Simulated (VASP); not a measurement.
OSZICAR of a VASP run on Bi₂Se₃:

OSZICAR:
```
       N       E                     dE             d eps       ncg     rms          rms(c)
DAV:   1    -0.202244942739E+02   -0.20224E+02   -0.54803E-04  1056   0.279E-01    0.515E-04
DAV:   2    -0.202244942635E+02    0.10457E-07   -0.10798E-07   640   0.361E-03    0.315E-04
DAV:   3    -0.202244942769E+02   -0.13405E-07   -0.30652E-08   568   0.177E-03    0.239E-04
DAV:   4    -0.202244942923E+02   -0.15416E-07   -0.11067E-08   556   0.107E-03
   1 F= -.20224494E+02 E0= -.20224494E+02  d E =-.166178E-17
```

Task: Which electronic solver shows in the log?

Result: It is blocked Davidson (ALGO = Normal, or the opening steps of other solvers). The INCAR had ALGO = Normal.

Task: Can the final energy be trusted as converged?

Result: Self-consistency was reached. It stopped with EDIFF = 1E-6, NELM = 100 (PBE GGA, plane waves, VASP's PBE PAW potentials (set 64)).

The cell is a sheet with vacuum, built from Bi2Se3 (tetradymite).
